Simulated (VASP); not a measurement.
Data:

```
FeO
1.0
    0.00000     2.13122     2.13122
    2.13122     0.00000     2.13122
    2.13122     2.13122     0.00000
Fe O
1 1
Cartesian
  0.00000   0.00000   0.00000
  2.13122   2.13122   2.13122
```

The numbers are results of PBE GGA, VASP's PBE PAW potentials (set 64) (plane waves; VASP), not measurements. Run with 400 eV cut-off, 18×18×18 Γ-centred mesh, Fermi-Dirac smearing of 0.10 eV, potentials Fe O.

At this cut-off the stress carries a Pulay error, which pulls relaxed volumes low. The run has a spin-polarised start. With one Fe atom in the cell, the order is ferromagnetic. Other spin orders were not tried in this run.

**Question.** What does the run give for the cell moment, energy per atom (σ→0), pressure, band gap (on the k-mesh) with the smallest direct gap where there is one?

**Answer.** 
```json
{
  "band gap (on the k-mesh)": "none (metal, semimetal or under 0.01 eV)",
  "cell_moment": "3.99 μB",
  "energy per atom (σ→0)": "-7.466 eV/atom",
  "pressure": "1.14 GPa"
}
```

**Question.** Give the moment on each site (PAW-sphere projection).

**Answer.** 
| site | moment (μB) |
|---|---|
| Fe1 | 3.61 |
| O2 | 0.31 |

The structure comes from a computed database's FeO entry; how it stands against other phases isn't given here. The cell was not relaxed at this level.
